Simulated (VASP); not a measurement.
All values below come from PBEsol GGA, VASP's PBE PAW potentials (set 64) (plane waves; VASP).

VASP ran on this input.

KPOINTS_OPT:
```
k-points along high-symmetry lines
15
Line-mode
Reciprocal
  0.000000   0.000000   0.000000 ! GAMMA
  0.500000   0.500000   0.000000 ! S

  0.000000   0.000000   0.000000 ! GAMMA
  0.000000   0.000000   0.500000 ! Z

  0.000000   0.000000   0.000000 ! GAMMA
  0.500000   0.000000   0.000000 ! X

  0.000000   0.000000   0.000000 ! GAMMA
  0.000000   0.500000   0.000000 ! Y

  0.000000   0.000000   0.000000 ! GAMMA
  0.500000   0.000000   0.500000 ! U

  0.000000   0.000000   0.000000 ! GAMMA
  0.000000   0.500000   0.500000 ! T

  0.500000   0.500000   0.000000 ! S
  0.500000   0.500000   0.500000 ! R

  0.000000   0.000000   0.500000 ! Z
  0.500000   0.500000   0.500000 ! R
```

**KPOINTS**
```
Automatic mesh
0
Gamma
6 6 4
0 0 0
```

### POSCAR
```
Si
1
    3.8923064583     0.0000000000     0.0000000000
    0.0000000000     3.8923064583     0.0000000000
    0.0000000000     0.0000000000     5.3740567352
Si
4
Direct
  0.0000000000   0.0000000000   0.0000000000
  0.5000000000   0.0000000000   0.2500000000
  0.5000000000   0.5000000000   0.5000000000
  0.0000000000   0.5000000000   0.7500000000
```

### INCAR
```
! general
SYSTEM = Si
PREC   = Accurate
ENCUT  = 400
LREAL  = .FALSE.
LASPH  = .TRUE.

! electronic loop
EDIFF  = 1E-6
NELM   = 100
ALGO   = Normal

! smearing
ISMEAR = 0
SIGMA  = 0.05

! functional
GGA    = PS

! ions
ISIF   = 2

! output
LWAVE  = .TRUE.
LCHARG = .FALSE.
LORBIT = 11
```

POTCAR, in this order: Si (PBE.64 set). Program: vasp_std.

What VASP printed:

### OSZICAR
```
       N       E                     dE             d eps       ncg     rms          rms(c)
DAV:   1     0.252991357000E+02    0.25299E+02   -0.52702E+03   720   0.859E+02
DAV:   2    -0.210370572184E+02   -0.46336E+02   -0.42259E+02  1000   0.132E+02
DAV:   3    -0.233526733992E+02   -0.23156E+01   -0.22848E+01   940   0.274E+01
DAV:   4    -0.233869227559E+02   -0.34249E-01   -0.34196E-01   856   0.421E+00
DAV:   5    -0.233877086467E+02   -0.78589E-03   -0.78552E-03   908   0.566E-01    0.687E+00
DAV:   6    -0.230926276502E+02    0.29508E+00   -0.13811E-01   824   0.205E+00    0.413E+00
DAV:   7    -0.229568812200E+02    0.13575E+00   -0.26988E-01   808   0.292E+00    0.236E-01
DAV:   8    -0.229579829464E+02   -0.11017E-02   -0.14672E-02   844   0.819E-01    0.914E-02
DAV:   9    -0.229581080044E+02   -0.12506E-03   -0.49164E-04   880   0.150E-01    0.779E-02
DAV:  10    -0.229581507730E+02   -0.42769E-04   -0.11692E-04   852   0.680E-02    0.336E-02
DAV:  11    -0.229581512250E+02   -0.45203E-06   -0.23389E-06   784   0.112E-02
   1 F= -.22958151E+02 E0= -.22958151E+02  d E =-.249296E-06
       N       E                     dE             ncg
       N       E                     dE             ncg
       N       E                     dE             ncg
       N       E                     dE             ncg
```

File OUTCAR:
```
------------------------ aborting loop because EDIFF is reached ----------------------------------------
  FORCE on cell =-STRESS in cart. coord.  units (eV):
  Direction    XX          YY          ZZ          XY          YZ          ZX
  --------------------------------------------------------------------------------------
  Total       -0.9566259     -0.9566259      0.0081854      0.0000000      0.0000000      0.0000000
  in kB      -18.8250625    -18.8250625      0.1610767      0.0000000      0.0000000      0.0000000
  external PRESSURE =     -12.4963494 kB  Pullay stress =       0.0000000 kB
  volume of cell :       81.42
      direct lattice vectors                 reciprocal lattice vectors
     3.892306458  0.000000000  0.000000000     0.256917077  0.000000000  0.000000000
     0.000000000  3.892306458  0.000000000     0.000000000  0.256917077  0.000000000
     0.000000000  0.000000000  5.374056735     0.000000000  0.000000000  0.186079167
 POSITION                                       TOTAL-FORCE (eV/Angst)
 -----------------------------------------------------------------------------------
      0.00000      0.00000      0.00000        -0.000000      0.000000      0.000000
      1.94615      0.00000      1.34351        -0.000000      0.000000      0.000000
      1.94615      1.94615      2.68703         0.000000     -0.000000     -0.000000
      0.00000      1.94615      4.03054        -0.000000     -0.000000      0.000000
 -----------------------------------------------------------------------------------
    total drift:                               -0.000000      0.000000      0.000000
  FREE ENERGIE OF THE ION-ELECTRON SYSTEM (eV)
  ---------------------------------------------------
  free  energy   TOTEN  =       -22.9581512250 eV

  energy  without entropy=      -22.9581509757  energy(sigma->0) =      -22.95815110

 total charge

# of ion       s       p       d       tot
------------------------------------------
    1        0.752   0.928   0.000   1.679
    2        0.752   0.928   0.000   1.679
    3        0.752   0.928   0.000   1.679
    4        0.752   0.928   0.000   1.679
--------------------------------------------------
tot          3.007   3.711   0.000   6.718
```
(Selected blocks of OUTCAR.)

The compound is Si in the diamond structure. This cell is a film held at an in-plane strain of +1 % and +1 %.
